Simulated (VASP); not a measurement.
These are PBE GGA, VASP's PBE PAW potentials (set 64) (plane waves; VASP) values and carry that method's errors.

Gaps are without spin-orbit coupling.

| Item | Result |
|---|---|
| volume per atom | 9.57 Å³/atom |
| band gap (over mesh and band path) | 4.49 eV |
| smallest direct gap (over mesh and band path) | 4.49 eV |
| Hill bulk modulus | 152 GPa |
| Hill shear modulus | 1200 kbar |

Task: Which relaxed crystal gives these values?
A) MgO, Fm-3m (225)
B) Ga2O3, R-3c (167)
C) CaF2, Fm-3m (225)
D) Se, P3_121 (152)

Result: A, MgO, Fm-3m (225)
